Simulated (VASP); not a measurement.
VASP runs on SnS$_{2}$ (a trial cell in the fluorite structure, space group Fm-3m) share one base input (PBE GGA, plane waves, VASP's PBE PAW potentials (set 64)) and change the settings named in each case.

### INCAR
```
ALGO = Normal
EDIFF = 1E-6
ENCUT = 400
GGA = PE
ISIF = 2
ISMEAR = 0
LASPH = .TRUE.
LCHARG = .FALSE.
LMAXMIX = 4
LREAL = .FALSE.
LWAVE = .FALSE.
NELM = 100
PREC = Accurate
SIGMA = 0.05
SYSTEM = SnS2
```

POSCAR:
```
SnS2
1
    0.0000000000     3.0313750000     3.0313750000
    3.0313750000     0.0000000000     3.0313750000
    3.0313750000     3.0313750000     0.0000000000
Sn S
1 2
Direct
  0.0000000000   0.0000000000   0.0000000000
  0.2500000000   0.2500000000   0.2500000000
  0.7500000000   0.7500000000   0.7500000000
```

### KPOINTS
```
Automatic mesh
0
Gamma
6 6 6
0 0 0
```

POTCAR, in this order: Sn_d S (PBE.64 set). Program: vasp_std.

| change | E(σ→0) (eV/atom) | −TS (eV) |
|---|---|---|
| base run | -3.6386 | -0.0038 |
| NELECT = 25.5 | -4.9895 | -0.0041 |
| NELECT = 25.9 | -3.9143 | -0.0028 |
| NELECT = 25.98 | ___ | -0.0039 |
| NELECT = 26.02 | -3.5833 | -0.0037 |
| NELECT = 26.1 | -3.3611 | -0.0016 |
| NELECT = 26.5 | -2.2312 | -0.0078 |

**Question.** One entry is withheld; supply it.

**Answer.** 
- NELECT = 25.98, E(σ→0) (eV/atom): -3.6939

Charged cells carry a uniform compensating background. Their total energies depend on the zero chosen for the average potential, so the fall in energy as electrons are removed doesn't mean that the charged cell is more stable. The uneven changes in −TS reflect how the 6×6×6 mesh samples the levels near the Fermi level. Unless said otherwise, spin-orbit coupling is left out, though it shifts the bands of the heavy elements here.

Left out are runs that ran out of time, are held back, or changed the cell or the kind of run, fixed moments of cells without a moment, rows past the twelfth, gaps on odd meshes, pressures of charged cells and columns that move by less than the noise.

The structure was generated: SnS2 was put into the fluorite type (Fm-3m), which need not be its known phase. The cell was not relaxed at this level.
